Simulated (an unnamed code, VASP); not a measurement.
# Ru (twin(10-13) boundary in hcp Ru) in two plane-wave programs

Aim: how closely do two programs agree when they are given the same cell, functional and k mesh? Of the first pair: The structure shown is the start of the unnamed-code relaxation below; VASP solves that cell, so the two are compared at the walk's first step.

Program: the unnamed code. Level of theory: plane waves, with VASP 6.6.1 beside it; PBE. Results are calculated unless marked as measured.

**1. Starting point**

The cell holds 33 atoms: 33 Ru. Cell: a = 8.342 Å, b = 2.706 Å, c = 31.616 Å, α = 90.0°, β = 90.0°, γ = 80.7°. It derives from Ru. As first built, before any earlier steps moved the atoms or strained the cell (in the runner's words): plane [1, 0, 3]; removed 1; opened 0.3. Vacuum lies along c.

**2. The unnamed code: relaxation, PBE**

The unnamed code runs on its PAW soft_1 files.

The two programs are compared at the cell with which this relaxation starts, whose forces are those of its first step.

Contents of input.yaml:

```yaml
crystal:
  lattice:
    - [8.3417110409, 0.0, 0.0]
    - [0.4388400416, 2.669976228, 0.0]
    - [0.0, 0.0, 31.6163062302]
  atoms:
    - { symbol: Ru, position: [0.708785593, 0.1039405368, 0.1581462415] }
    - { symbol: Ru, position: [0.0061764829, 0.955245092, 0.1902757162] }
    - { symbol: Ru, position: [0.4656546609, 0.7255060029, 0.1967016111] }
    - { symbol: Ru, position: [0.7630455507, 0.576810558, 0.2288310859] }
    - { symbol: Ru, position: [0.2225237287, 0.3470714689, 0.2352569808] }
    - { symbol: Ru, position: [0.5199146185, 0.1983760241, 0.2673864555] }
    - { symbol: Ru, position: [0.9793927965, 0.968636935, 0.2738123504] }
    - { symbol: Ru, position: [0.2767836864, 0.8199414902, 0.3059418252] }
    - { symbol: Ru, position: [0.7362618643, 0.5902024011, 0.3123677201] }
    - { symbol: Ru, position: [0.0336527542, 0.4415069563, 0.3444971948] }
    - { symbol: Ru, position: [0.4931309322, 0.2117678672, 0.3509230898] }
    - { symbol: Ru, position: [0.790521822, 0.0630724224, 0.3830525645] }
    - { symbol: Ru, position: [0.25, 0.8333333333, 0.3894784594] }
    - { symbol: Ru, position: [0.5473908898, 0.6846378885, 0.4216079341] }
    - { symbol: Ru, position: [0.25, 0.8333333333, 0.4632261833] }
    - { symbol: Ru, position: [0.790521822, 0.0630724224, 0.4696520783] }
    - { symbol: Ru, position: [0.4931309322, 0.2117678672, 0.501781553] }
    - { symbol: Ru, position: [0.0336527542, 0.4415069563, 0.5082074479] }
    - { symbol: Ru, position: [0.7362618643, 0.5902024011, 0.5403369226] }
    - { symbol: Ru, position: [0.2767836864, 0.8199414902, 0.5467628176] }
    - { symbol: Ru, position: [0.9793927965, 0.968636935, 0.5788922923] }
    - { symbol: Ru, position: [0.5199146185, 0.1983760241, 0.5853181872] }
    - { symbol: Ru, position: [0.2225237287, 0.3470714689, 0.6174476619] }
    - { symbol: Ru, position: [0.7630455507, 0.576810558, 0.6238735569] }
    - { symbol: Ru, position: [0.4656546609, 0.7255060029, 0.6560030316] }
    - { symbol: Ru, position: [0.0061764829, 0.955245092, 0.6624289265] }
    - { symbol: Ru, position: [0.708785593, 0.1039405368, 0.6945584013] }
    - { symbol: Ru, position: [0.2493074151, 0.3336796259, 0.7009842962] }
    - { symbol: Ru, position: [0.9519165252, 0.4823750707, 0.7331137709] }
    - { symbol: Ru, position: [0.4924383472, 0.7121141598, 0.7395396658] }
    - { symbol: Ru, position: [0.1950474574, 0.8608096046, 0.7716691406] }
    - { symbol: Ru, position: [0.7355692794, 0.0905486937, 0.7780950355] }
    - { symbol: Ru, position: [0.4381783896, 0.2392441385, 0.8102245102] }
kpoints:
  mp_grid: { grid: [3, 9, 1] }
hamiltonian:
  xc: pbe
  pseudopotentials: { kind: paw, paw: { folder: soft_1 } }
scf:
  occupations: { method: fermi_dirac, width: 0.1 }
relax:
  f_tol: 0.03
  max_steps: 80
  constraints: [{ sites: [0, 1, 2, 3, 4, 5] }]
```

The run is started by

```sh
> dft run input.yaml --threads 4 --pin off --max-ram 15360MiB --backend cpu --events-out ev --progress --plain --runs-dir out
```

Numbers of over 12 decimals in the logs are rounded to 6 here.

What it wrote:

```text
Warning: crystal.symmetry: narrowed to the stabiliser of the k-point mesh — unitary ops 2 → 1; excluded 1 operation that carries a point of the 3×9×1 mesh (shift [0, 0, 0]) off the mesh (the run samples exactly the mesh kpoints.mp_grid names, as under crystal.symmetry.detect: false, and its converged state has the mesh's symmetry, not the crystal's; ε∞, the Born charges and the force constants of a linear response (`dielectric:` by the response, `phonons.method: dfpt`) are averaged over those of the crystal's operations that the state keeps within a tolerance, where `mesh_tensors`, `unaveraged_element` or `gamma_mean_max_change_ev_ang2` stands beside them; [rest of the remark cut]
Engine: dft, x86_64-unknown-linux-gnu
Pseudopotentials: kind: paw
Pseudopotential: Ru, paw, valence charge 16, recommended cutoff 420 eV (normal), soft_1/Ru.paw
Functional definition: PBE
  parameter kappa = 0.804
  parameter beta = 0.066725
  exchange = pbe_x(kappa = kappa, mu = beta*pi^2/3)
  correlation = pbe_c(beta = beta)
Crystal: 33 atoms, lattice volume = 704.164 Å³
Basis set: ecut = 420 eV, 13839 PW (Γ), exchange–correlation on 120×40×432 points (8 copies of the dense FFT grid, shifted against one another)
Bands: 317, of which v1, the nominal top of the filled ones, is band 264 counted from 1 (263 counted from 0)
Symmetry: 1 space group operations
k-points: 14 of 27 (time reversal used)
Non-local potential: Ru, projectors of the file, l = 0: 3, l = 1: 2, l = 2: 2, l = 3: 1
PAW form: soft (Blöchl's): semilocal exchange-correlation on the pseudo side does not see the compensation charge
PAW one-centre angular grid: Ru, 590 points (default); XC on 64 Gauss nodes
Initial density: superposition of atomic densities (neutral atoms: chi_scale 0, normalization atom)
Initial wavefunctions: pseudopotential atomic-orbital guess
Functional: x = pbe(κ = 0.804, μ = 0.219515), c = pbe(β = 0.066725)
SCF iter   1: F=—  HF=-194007.640002 eV  |F-HF|=—  |Δ(HF+E_count)|=         —  Δρ=9.46e-2  dr2=1.64e2  ethr=3.10e-3  ⟨swp⟩=7.3  Hψ=17023  notcnv=0  defer=10
preconditioner: auto → LDOS  [metal: Δε(μ)=0.006 eV  Ē_g=4.900 eV  σ=0.100 eV  W_gap=0.01  n_scr=200 (ndim 8)  ℏωp=22.7 eV  f_vac=0.300  D(μ)=31.57/eV (n_scr^D=278)  β→1.0]
SCF iter   2: F=—  HF=-194010.255084 eV  |F-HF|=—  |Δ(HF+E_count)|=    2.62e0  Δρ=9.97e-2  dr2=9.56e1  ethr=3.10e-3  ⟨swp⟩=4.0  Hψ=12257  notcnv=0  defer=24
SCF iter   3: F=—  HF=-193986.599285 eV  |F-HF|=—  |Δ(HF+E_count)|=    2.37e1  Δρ=6.61e-3  dr2=6.14e-1  ethr=3.10e-3  ⟨swp⟩=3.0  Hψ=10427  notcnv=0  defer=40
SCF iter   4: F=—  HF=-193986.495786 eV  |F-HF|=—  |Δ(HF+E_count)|=   1.03e-1  Δρ=3.26e-3  dr2=1.60e-1  ethr=1.16e-4  ⟨swp⟩=3.2  Hψ=9708  notcnv=0  defer=39
SCF iter   5: F=—  HF=-193986.464943 eV  |F-HF|=—  |Δ(HF+E_count)|=   3.08e-2  Δρ=1.07e-3  dr2=1.82e-2  ethr=3.02e-5  ⟨swp⟩=2.1  Hψ=6292  notcnv=0  defer=39
SCF iter   6: F=—  HF=-193986.467497 eV  |F-HF|=—  |Δ(HF+E_count)|=   2.55e-3  Δρ=4.36e-4  dr2=2.52e-3  ethr=3.45e-6  ⟨swp⟩=2.3  Hψ=6610  notcnv=0  defer=39
SCF iter   7: F=—  HF=-193986.467870 eV  |F-HF|=—  |Δ(HF+E_count)|=   3.73e-4  Δρ=1.56e-4  dr2=1.01e-3  ethr=4.78e-7  ⟨swp⟩=2.7  Hψ=7094  notcnv=0  defer=39
SCF iter   8: F=—  HF=-193986.467827 eV  |F-HF|=—  |Δ(HF+E_count)|=   4.30e-5  Δρ=6.83e-5  dr2=9.61e-5  ethr=1.91e-7  ⟨swp⟩=2.1  Hψ=6110  notcnv=0  defer=39
SCF iter   9: F=-193986.467836 eV  HF=-193986.467848 eV  |F-HF|=1.27e-5  |Δ(HF+E_count)|=   2.15e-5  Δρ=3.25e-5  dr2=1.92e-5  ethr=4.26e-9  ⟨swp⟩=5.0  Hψ=15589  notcnv=0
SCF 1 converged in 9 iterations: F = -193986.467836 eV  dr2 = 1.92e-5
  greatest PAW one-centre occupation: 1.000 electrons in one spin orbital (limit 2), on the Ru atom at site 19 (counted from 0), in its partial waves of l = 0
relax step   1: F+E_penalty+E_count = -193986.46783551 eV  Δ(F+E_penalty+E_count) = +0.000e0 eV  max|allowed force component| = 1.161e0 eV/Å  Δτ_max = 0.0000 Å  (9 SCF iters, dr2 threshold 2.25e-5 eV, accepted)
[...]
relax step   5: F+E_penalty+E_count = -193986.98630025 eV  Δ(F+E_penalty+E_count) = -3.155e-3 eV  max|allowed force component| = 1.855e-1 eV/Å  Δτ_max = 0.0279 Å  (6 SCF iters, dr2 threshold 5.60e-6 eV, accepted)
[...]
relax step   6: F+E_penalty+E_count = -193986.98871775 eV  Δ(F+E_penalty+E_count) = -2.418e-3 eV  max|allowed force component| = 3.272e-2 eV/Å  Δτ_max = 0.0146 Å  (6 SCF iters, dr2 threshold 2.15e-6 eV, accepted)
[...]
relax step   7: F+E_penalty+E_count = -193986.98912112 eV  Δ(F+E_penalty+E_count) = -4.034e-4 eV  max|allowed force component| = 6.392e-3 eV/Å  Δτ_max = 0.0050 Å  (5 SCF iters, accepted)
SCF converged after 5 iterations
Free energy (F): -193986.989121 eV
Harris-Foulkes:  -193986.989121 eV  (|F-HF|=1.27e-8)
Internal energy: -193985.868315 eV  (E = F + TS)
E sigma→0 (E₀):  -193986.428718 eV
Entropy (-TS):   -1.120806 eV (-33.964 meV/atom)
Fermi energy:    13.196782 eV
--- Per-component energies (eV) ---
  E_band       = -7139.079886
  E_kinetic    = 15153.617160
  E_local      = -713536.781633  (includes V_loc(G=0)·N_el)
  E_nonlocal   = 13637.088323
  E_hartree    = 347060.874841
  E_xc         = -5590.677231
  E_vxc        = -7067.805325  (∫ρ·V_xc dr)
  E_paw        = -115554.959860  (= ΣΔE_a)
  E_vpaw       = -9447.046637  (= ΣTr[D̂ρ^β])
  E_aug_tail   = 0.020936  (compensation charges beyond the density's cutoff)
  E_ewald      = 264844.949150
  E_smearing   = -1.120806  (= −TS)
  E_closure    = 0.000000  (closes the sum)
  Σ components = -193986.989121   (vs F -193986.989121, Δ=0.00e0)
--- Forces (eV/Å), atoms counted from 1 ---
  atom   1  Ru    -0.15231018     0.02892472     0.95919507
  atom   2  Ru    -0.49364690     0.07529675     0.64848145
  atom   3  Ru     0.61105640    -0.10367972     0.40868759
  atom   4  Ru     0.05560336    -0.00478712    -0.82860267
  atom   5  Ru     0.29555669    -0.04848984    -0.85558408
  atom   6  Ru    -0.31880753     0.05541769    -0.33217375
  atom   7  Ru     0.00289470    -0.00006067    -0.00064433
  atom   8  Ru    -0.00151629     0.00021913     0.00131160
  atom   9  Ru     0.00239131     0.00028337    -0.00294584
  atom  10  Ru     0.00062388     0.00000658     0.00136269
  atom  11  Ru     0.00040188     0.00021223    -0.00004839
  atom  12  Ru    -0.00045964    -0.00039037    -0.00252329
  atom  13  Ru    -0.00114427     0.00221384     0.00076565
  atom  14  Ru    -0.00386607     0.00057928     0.00241805
  atom  15  Ru     0.00548101    -0.00310073     0.00275601
  atom  16  Ru     0.00126051    -0.00007596     0.00153475
  atom  17  Ru    -0.00131303     0.00013420     0.00115002
  atom  18  Ru     0.00079038    -0.00079446    -0.00034479
  atom  19  Ru    -0.00639225     0.00047080    -0.00132674
  atom  20  Ru    -0.00009300    -0.00062793    -0.00330095
  atom  21  Ru    -0.00363590     0.00015025    -0.00150557
  atom  22  Ru    -0.00228231     0.00090372    -0.00103048
  atom  23  Ru     0.00154143    -0.00075619     0.00216686
  atom  24  Ru     0.00243279     0.00067471     0.00026533
  atom  25  Ru     0.00132075    -0.00034762     0.00122567
  atom  26  Ru     0.00416907    -0.00076256    -0.00007079
  atom  27  Ru     0.00094153    -0.00012489    -0.00331492
  atom  28  Ru     0.00366405    -0.00088679    -0.00045658
  atom  29  Ru     0.00114059    -0.00041951    -0.00161042
  atom  30  Ru    -0.00040155    -0.00037583    -0.00337065
  atom  31  Ru    -0.00275603     0.00017726     0.00072400
  atom  32  Ru    -0.00184054     0.00008532     0.00185487
  atom  33  Ru    -0.00092274    -0.00008705     0.00501890
  max |Σ_I F_I| component: 1.18e-4 eV/Å
--- Relaxed structure (7 steps of the walk, 7 accepted, 0 SCFs on fresh bases) ---
  F+E_penalty+E_count = -193986.98912112 eV   max|allowed force component| = 6.392e-3 eV/Å
  atoms:
    - { symbol: Ru, position: [0.708786, 0.103941, 0.158146] }
    - { symbol: Ru, position: [0.00617648, 0.955245, 0.1902757162] }
    - { symbol: Ru, position: [0.4656546609, 0.725506, 0.196702] }
    - { symbol: Ru, position: [0.7630455507, 0.576811, 0.228831] }
    - { symbol: Ru, position: [0.222524, 0.347071, 0.235257] }
    - { symbol: Ru, position: [0.5199146185, 0.198376, 0.267386] }
    - { symbol: Ru, position: [0.977826, 0.969397, 0.272854] }
    - { symbol: Ru, position: [0.277070, 0.819821, 0.305036] }
    - { symbol: Ru, position: [0.734132, 0.591134, 0.312830] }
    - { symbol: Ru, position: [0.028211, 0.444207, 0.344605] }
    - { symbol: Ru, position: [0.488550, 0.213946, 0.352677] }
    - { symbol: Ru, position: [0.789029, 0.064123, 0.383103] }
    - { symbol: Ru, position: [0.241647, 0.836910, 0.388203] }
    - { symbol: Ru, position: [0.553872, 0.682600, 0.424350] }
    - { symbol: Ru, position: [0.241416, 0.839833, 0.461136] }
    - { symbol: Ru, position: [0.785781, 0.067216, 0.466225] }
    - { symbol: Ru, position: [0.488031, 0.216285, 0.496039] }
    - { symbol: Ru, position: [0.027105, 0.447455, 0.504116] }
    - { symbol: Ru, position: [0.733603, 0.593834, 0.536371] }
    - { symbol: Ru, position: [0.276782, 0.822400, 0.544646] }
    - { symbol: Ru, position: [0.978154, 0.971818, 0.575049] }
    - { symbol: Ru, position: [0.517687, 0.202197, 0.581675] }
    - { symbol: Ru, position: [0.218795, 0.351307, 0.615009] }
    - { symbol: Ru, position: [0.762911, 0.579568, 0.620227] }
    - { symbol: Ru, position: [0.465019, 0.728675, 0.653228] }
    - { symbol: Ru, position: [0.00512604, 0.958372, 0.659939] }
    - { symbol: Ru, position: [0.707476, 0.107306, 0.691704] }
    - { symbol: Ru, position: [0.246865, 0.337751, 0.698406] }
    - { symbol: Ru, position: [0.953149, 0.484561, 0.732524] }
    - { symbol: Ru, position: [0.493686, 0.714518, 0.737670] }
    - { symbol: Ru, position: [0.200847, 0.860653, 0.767356] }
    - { symbol: Ru, position: [0.732486, 0.094861, 0.772574] }
    - { symbol: Ru, position: [0.432681, 0.245368, 0.804448] }
```

The job ended after 7 min (4 threads of Intel Xeon Platinum 8488C (Sapphire Rapids), shared host; peak memory 5.1 GiB).

In the SCF lines HF is the Harris–Foulkes energy and dr2 the Hartree energy of the density residual, in eV; the loop may stop once dr2 is under the threshold and the program's other checks hold. Hψ counts applications of the Hamiltonian.

**3. VASP: single point, PBE, start cell, pair 1**

The same cell, functional, mesh and smearing now go to VASP, with its own data sets.

Lines of VASP's logs that name or quote its potential files are left out.

Contents of INCAR:

```
SYSTEM = Ru
PREC = Accurate
ENCUT = 400
EDIFF = 1E-06
NELM = 120
ISMEAR = -1
SIGMA = 0.1
LREAL = Auto
ALGO = Normal
GGA = PE
NBANDS = 268
LASPH = .TRUE.
LORBIT = 11
LWAVE = .FALSE.
LCHARG = .FALSE.
ISIF = 2
GGA_COMPAT = .FALSE.
KPAR = 4
```

Contents of POSCAR:

```
Ru
1.0
    8.3417110409      0.0000000000      0.0000000000
    0.4388400416      2.6699762280      0.0000000000
    0.0000000000      0.0000000000     31.6163062302
Ru
33
Direct
    0.7087856032      0.1039406258      0.1581462415
    0.0061764490      0.9552452029      0.1902757063
    0.4656546913      0.7255060818      0.1967015993
    0.7630455524      0.5768106512      0.2288310958
    0.2225237799      0.3470715374      0.2352569888
    0.5199146410      0.1983761069      0.2673864536
    0.9793927433      0.9686370558      0.2738123466
    0.2767837292      0.8199415628      0.3059418115
    0.7362618516      0.5902025016      0.3123677044
    0.0336526979      0.4415070784      0.3444972009
    0.4931309402      0.2117679573      0.3509230939
    0.7905217816      0.0630725366      0.3830525588
    0.2500000283      0.8333334132      0.3894784517
    0.5473908698      0.6846379925      0.4216079482
    0.2500000283      0.8333334132      0.4632261876
    0.7905217816      0.0630725366      0.4696520805
    0.4931309402      0.2117679573      0.5017815454
    0.0336526979      0.4415070784      0.5082074384
    0.7362618516      0.5902025016      0.5403369349
    0.2767837292      0.8199415628      0.5467628278
    0.9793927433      0.9686370558      0.5788922927
    0.5199146410      0.1983761069      0.5853181857
    0.2225237799      0.3470715374      0.6174476505
    0.7630455524      0.5768106512      0.6238735435
    0.4656546913      0.7255060818      0.6560030400
    0.0061764490      0.9552452029      0.6624289330
    0.7087856032      0.1039406258      0.6945583978
    0.2493073609      0.3336797469      0.7009842908
    0.9519165145      0.4823751701      0.7331137556
    0.4924383921      0.7121142314      0.7395396802
    0.1950474308      0.8608097120      0.7716691451
    0.7355693040      0.0905487754      0.7780950381
    0.4381783427      0.2392442560      0.8102245029
```

Contents of KPOINTS:

```
Automatic mesh
0
Gamma
3 9 1
0 0 0
```

The projector-augmented-wave data sets are Ru_pv (PBE family, release 64).

The run is started by

```sh
> mpirun -np 4 vasp_std
```

What it wrote:

```text
[banner, memory and clock lines left out]
running    4 mpi-ranks, on    1 nodes
[...]
LDA part: xc-table for (Slater+PW92), standard interpolation
|                                                                             |
|           W    W    AA    RRRRR   N    N  II  N    N   GGGG   !!!           |
|           W    W   A  A   R    R  NN   N  II  NN   N  G    G  !!!           |
|           W    W  A    A  R    R  N N  N  II  N N  N  G       !!!           |
|           W WW W  AAAAAA  RRRRR   N  N N  II  N  N N  G  GGG   !            |
|           WW  WW  A    A  R   R   N   NN  II  N   NN  G    G                |
|           W    W  A    A  R    R  N    N  II  N    N   GGGG   !!!           |
|                                                                             |
|     Your reciprocal lattice and k-lattice belong to different lattice       |
|     classes:                                                                |
|                                                                             |
|        The reciprocal lattice is base centered orthorhombic,                |
|        whereas your k-lattice is simple monoclinic.                         |
|                                                                             |
|     Results are often still useful ...                                      |
|                                                                             |

 POSCAR, INCAR and KPOINTS ok, starting setup
[...]
entering main loop
       N       E                     dE             d eps       ncg     rms          rms(c)
DAV:   1     0.516052341743E+04    0.51605E+04   -0.25686E+05  8168   0.149E+03
DAV:   2    -0.600637640666E+02   -0.52206E+04   -0.50697E+04  7260   0.507E+02
DAV:   3    -0.296947419329E+03   -0.23688E+03   -0.22413E+03 10032   0.960E+01
DAV:   4    -0.314573079833E+03   -0.17626E+02   -0.16997E+02  9144   0.182E+01
[...]
DAV:  49    -0.292958762580E+03   -0.99914E-05   -0.33580E-06  4544   0.436E-03    0.525E-03
DAV:  50    -0.292958764069E+03   -0.14885E-05   -0.64840E-07  4208   0.271E-03    0.367E-03
DAV:  51    -0.292958764546E+03   -0.47706E-06   -0.32836E-07  3920   0.198E-03
   1 F= -.29295876E+03 E0= -.29237779E+03  d E =-.116195E+01
```

From OUTCAR (step 3):

```text
  Total      -16.1989124    -11.9113214    -13.3227955      0.7242789      0.0031589     -0.0192192
  in kB      -36.8572368    -27.1017204    -30.3132345      1.6479452      0.0071875     -0.0437292
  external PRESSURE =     -31.4240639 kB  Pullay stress =       0.0000000 kB

 POSITION                                       TOTAL-FORCE (eV/Angst)
 -----------------------------------------------------------------------------------
      5.95810      0.27752      5.00000        -0.133802      0.021992      0.986139
      0.47072      2.55048      6.01581        -0.475850      0.078211      0.805259
      4.20274      1.93708      6.21898         0.573551     -0.094269      0.418982
      6.61823      1.54007      7.23479         0.197796     -0.032510     -0.829550
      2.00854      0.92667      7.43796         0.264687     -0.043504     -0.726962
      4.42403      0.52966      8.45377        -0.191061      0.031403     -0.512472
      8.59489      2.58624      8.65693        -0.051111      0.008401     -0.536524
      2.66867      2.18922      9.67275         0.163160     -0.026817     -0.373976
      6.40069      1.57583      9.87591         0.109034     -0.017921      0.184397
      0.47447      1.17881     10.89173        -0.230910      0.037953      0.383686
      4.20649      0.56542     11.09489        -0.108916      0.017902      0.400043
      6.62198      0.16840     12.11071        -0.185101      0.030423      0.409921
      2.45113      2.22498     12.31387        -0.392951      0.064586     -0.009660
      4.86662      1.82797     13.32969         0.978685     -0.160858      1.120856
[...]
-----------------------------------------------------------------------------------
    total drift:                                0.013732     -0.002300     -0.001410

  FREE ENERGIE OF THE ION-ELECTRON SYSTEM (eV)
  ---------------------------------------------------
  free  energy   TOTEN  =      -292.9587645458 eV

  energy  without entropy=     -291.7968117573  energy(sigma->0) =     -292.37778815

[... 3 further parts left out ...]
[key lines of the parts left out:]
E-fermi :   6.5144
```

**4. Differences**

Known differences besides the potentials themselves: the data sets hold 528 valence electrons in the unnamed code (on its PAW soft_1 files) and 462 in VASP; the cutoff is 420 eV in the unnamed code and 400 eV in VASP (PREC = Accurate, projectors in real space). Total energies have different zeros and are not compared.

Forces on 10 of the 33 atoms, those with the largest forces and the largest differences (eV/Å; atoms numbered as in POSCAR):

```csv
atom,"unnamed code x, y, z","VASP x, y, z"
Ru1,"-0.132, 0.027, 0.989","-0.134, 0.022, 0.986"
Ru2,"-0.480, 0.072, 0.812","-0.476, 0.078, 0.805"
Ru13,"-0.391, 0.060, 0.039","-0.393, 0.065, -0.010"
Ru14,"0.978, -0.153, 1.116","0.979, -0.161, 1.121"
Ru15,"-0.195, 0.023, 0.103","-0.194, 0.032, 0.153"
Ru17,"-0.156, 0.020, -1.161","-0.154, 0.025, -1.164"
Ru30,"0.076, -0.009, 1.068","0.076, -0.012, 1.071"
Ru31,"0.661, -0.115, -0.457","0.658, -0.108, -0.451"
Ru32,"-0.426, 0.067, -0.802","-0.422, 0.069, -0.797"
Ru33,"-0.146, 0.031, -1.092","-0.149, 0.024, -1.087"
```

The forces differ by 7.9 meV/Å r.m.s., which is 2.0 % of the r.m.s. force of 0.395 eV/Å (both taken over all components).

(Part 1 of 2 ends here.)

[Lines on the potential files, build, host, timing and source positions are cut from VASP's logs without a mark.]

[Logs are printed without paths, hosts, clocks, repeated set-up lines and the standing remarks that a program may print on its own settings, such as how far it seeks lower states.]

[Hosts, paths, dates, database ids (printed as entryN), source tags and the programs' standing remarks are cut or masked in the printed files.]

[VASP runs that did not converge can be left out without a line of their own.]
